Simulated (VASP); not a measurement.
Calculation: LDA (Ceperley-Alder, Perdew-Zunger), VASP's LDA PAW potentials (set 64) (plane waves; VASP 6.6.1).

VASP ran on this input.

**POSCAR**
```
CdTe
1.0
  6.5906695309   0.0000000000   0.0000000000
  0.0000000000   4.6694826775   0.0000000000
  0.0000000000   0.0000000000   4.4321205057
Cd Te
2 2
Cart
  6.5575292257   0.0000000000   0.0000000000
  3.2621944603   2.3347413387   2.2160602529
  1.6808076879   0.0000000000   2.2160602529
  4.9761424534   2.3347413387   0.0000000000
```

**INCAR**
```
ALGO=Normal
EDIFF=1E-6
EDIFFG=-0.01
ENCUT=500
IBRION=2
ISIF=3
ISMEAR=0
LASPH=.TRUE.
LATTICE_CONSTRAINTS=.FALSE. .FALSE. .TRUE.
LCHARG=.FALSE.
LMAXMIX=4
LREAL=.FALSE.
LWAVE=.FALSE.
NELM=100
NSW=30
PREC=Accurate
SIGMA=0.05
SYSTEM=CdTe
```

File KPOINTS:
```
Automatic mesh
0
G
  4 5 5
```

POTCAR, in this order: Cd Te (LDA.64 set). Program: vasp_std.

The run wrote:

OSZICAR:
```
       N       E                     dE             d eps       ncg     rms          rms(c)
DAV:   1     0.226931567033E+03    0.22693E+03   -0.16097E+04  1188   0.138E+03
DAV:   2    -0.404573415578E+00   -0.22734E+03   -0.22206E+03  1320   0.330E+02
DAV:   3    -0.123722420655E+02   -0.11968E+02   -0.11935E+02  1380   0.771E+01
DAV:   4    -0.125341315646E+02   -0.16189E+00   -0.16183E+00  1546   0.787E+00
DAV:   5    -0.125358666445E+02   -0.17351E-02   -0.17350E-02  1412   0.823E-01    0.818E+00
DAV:   6    -0.120877204432E+02    0.44815E+00   -0.10672E+00  1304   0.110E+01    0.646E+00
DAV:   7    -0.120479021605E+02    0.39818E-01   -0.34938E-01  1242   0.327E+00    0.224E+00
DAV:   8    -0.120430514192E+02    0.48507E-02   -0.32750E-02  1308   0.210E+00    0.751E-01
DAV:   9    -0.120426419459E+02    0.40947E-03   -0.34418E-03  1368   0.615E-01    0.210E-01
DAV:  10    -0.120425097336E+02    0.13221E-03   -0.50973E-04  1338   0.218E-01    0.731E-02
DAV:  11    -0.120425108941E+02   -0.11605E-05   -0.22388E-04  1242   0.138E-01    0.260E-02
DAV:  12    -0.120425076112E+02    0.32829E-05   -0.24738E-05  1320   0.526E-02    0.177E-02
DAV:  13    -0.120425081381E+02   -0.52689E-06   -0.43488E-06  1302   0.107E-02
   1 F= -.12042508E+02 E0= -.12042508E+02  d E =-.120425E+02
```

OUTCAR:
```
------------------------ aborting loop because EDIFF is reached ----------------------------------------
  FORCE on cell =-STRESS in cart. coord.  units (eV):
  Direction    XX          YY          ZZ          XY          YZ          ZX
  --------------------------------------------------------------------------------------
  Total       -1.4678369     -1.9049444      0.0062906      0.0000000      0.0000000      0.0000000
  in kB      -17.2416380    -22.3760299      0.0738909      0.0000000      0.0000000      0.0000000
  external PRESSURE =     -13.1812590 kB  Pullay stress =       0.0000000 kB
  volume of cell :      136.40
      direct lattice vectors                 reciprocal lattice vectors
     6.590669531  0.000000000  0.000000000     0.151729653  0.000000000  0.000000000
     0.000000000  4.669482677  0.000000000     0.000000000  0.214156486  0.000000000
     0.000000000  0.000000000  4.432120506     0.000000000  0.000000000  0.225625634
  FREE ENERGIE OF THE ION-ELECTRON SYSTEM (eV)
  ---------------------------------------------------
  free  energy   TOTEN  =       -12.0425081381 eV

  energy  without entropy=      -12.0425081356  energy(sigma->0) =      -12.04250814

 reached required accuracy - stopping structural energy minimisation
```
(Selected blocks of OUTCAR.)

OUTCAR:
```
 val. band max:        2.3119841555   @ k =   0.0000   0.0000   0.0000

 cond. band min:       2.6635688364   @ k =   0.0000   0.0000   0.0000


 Fermi energy:         2.4877756051

 k-point     1 :       0.0000    0.0000    0.0000
  band No.  band energies     occupation
      1      -9.0840      2.00000
      2      -8.5667      2.00000
      3      -6.1509      2.00000
      4      -6.1503      2.00000
      5      -6.1357      2.00000
      6      -5.9884      2.00000
      7      -5.9877      2.00000
      8      -5.9765      2.00000
      9      -5.8900      2.00000
     10      -5.8824      2.00000
     11      -5.8553      2.00000
     12      -5.4349      2.00000
     13      -2.3089      2.00000
     14       0.1127      2.00000
     15       0.5642      2.00000
     16       2.0295      2.00000
     17       2.0532      2.00000
     18       2.3120      2.00000
     19       2.6636      0.00000
     20       4.3587      0.00000
     21       5.1029      0.00000
     22       6.4127      0.00000

 k-point     2 :       0.2500    0.0000    0.0000
  band No.  band energies     occupation
      1      -9.0073      2.00000
      2      -8.6397      2.00000
      3      -6.1276      2.00000
      4      -6.1158      2.00000
      5      -6.1056      2.00000
      6      -6.0113      2.00000
      7      -6.0045      2.00000
      8      -5.9792      2.00000
      9      -5.8974      2.00000
     10      -5.8785      2.00000
     11      -5.8593      2.00000
     12      -5.6219      2.00000
     13      -1.8140      2.00000
     14       0.3245      2.00000
     15       0.7489      2.00000
     16       0.7632      2.00000
     17       1.6336      2.00000
     18       1.9658      2.00000
     19       3.9860      0.00000
     20       4.5246      0.00000
     21       5.2761      0.00000
     22       6.0773      0.00000

 k-point     3 :       0.5000    0.0000    0.0000
  band No.  band energies     occupation
      1      -8.8219      2.00000
...
```

Unless said otherwise, spin-orbit coupling is left out, though it shifts the bands of the heavy elements here.

The compound is CdTe in the zinc blende structure. This periodic bulk cell, without vacuum or surfaces, models a (110) film: x and y are held at an in-plane strain of +3 % each, relative to the lattice relaxed with LDA, and z is free to relax.
